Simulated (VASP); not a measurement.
A convergence study with VASP on GdN (rock salt): a few settings are varied, all else stays as given below, so the limit is that of these other settings. The cell's lengths are 1 % over those of the tabulated start and one atom is moved, so it is off equilibrium.

```yaml
crystal:
  lattice:
    - [0.00000, 2.51490, 2.51490]
    - [2.51490, 0.00000, 2.51490]
    - [2.51490, 2.51490, 0.00000]
  atoms:
    - { symbol: Gd, position: [0.00000, 0.00000, 0.00000] }
    - { symbol: N, position: [0.48795, 0.51205, 0.51205] }
```

Level of theory: PBE GGA, VASP's PBE PAW potentials (set 64) (plane waves; VASP 6.6.1). The last row used: ADDGRID = .TRUE., 600 eV cut-off, 10×10×10 Γ-centred mesh, Gaussian smearing of 0.050 eV, potentials Gd_3 N.

The 4f electrons are frozen in the core of the lanthanide potential, so 4f levels, which can set the real gap, and their magnetism are missing.

```csv
setting,E (eV/atom),pressure (GPa),largest force (eV/Å),plane waves
"ADDGRID = unset, ENCUT = 300, PREC = Low",-8.0814,-17.56,0.008,388
"ADDGRID = unset, ENCUT = 300, PREC = Normal",-8.0813,-17.56,0.009,388
"ADDGRID = .TRUE., ENCUT = 300, PREC = Normal",-8.0812,-17.55,0.010,388
"ADDGRID = .TRUE., ENCUT = 300, PREC = Accurate",-8.0802,-17.54,0.010,388
"ADDGRID = unset, ENCUT = 400, PREC = Low",-8.0787,-6.40,0.014,589
"ADDGRID = unset, ENCUT = 400, PREC = Normal",-8.0786,-6.40,0.015,589
"ADDGRID = .TRUE., ENCUT = 400, PREC = Normal",-8.0786,-6.40,0.015,589
"ADDGRID = .TRUE., ENCUT = 400, PREC = Accurate",-8.0779,-6.43,0.015,589
"ADDGRID = unset, ENCUT = 500, PREC = Low",-8.0765,-4.25,0.014,869
"ADDGRID = unset, ENCUT = 500, PREC = Normal",-8.0764,-4.25,0.016,869
"ADDGRID = .TRUE., ENCUT = 500, PREC = Normal",-8.0764,-4.25,0.016,869
"ADDGRID = .TRUE., ENCUT = 500, PREC = Accurate",-8.0764,-4.25,0.016,869
"ADDGRID = unset, ENCUT = 600, PREC = Low",-8.0770,-4.30,0.014,1073
"ADDGRID = unset, ENCUT = 600, PREC = Normal",-8.0769,-4.30,0.015,1073
"ADDGRID = .TRUE., ENCUT = 600, PREC = Normal",-8.0769,-4.30,0.015,1073
"ADDGRID = .TRUE., ENCUT = 600, PREC = Accurate",-8.0769,-4.30,0.015,1073
```

Left out are rungs that failed or repeat a setting and relaxations that didn't move; long series are thinned to 24 rows.

The compound is GdN in the rock salt structure. The cell was not relaxed at this level, it is distorted from the ideal structure.
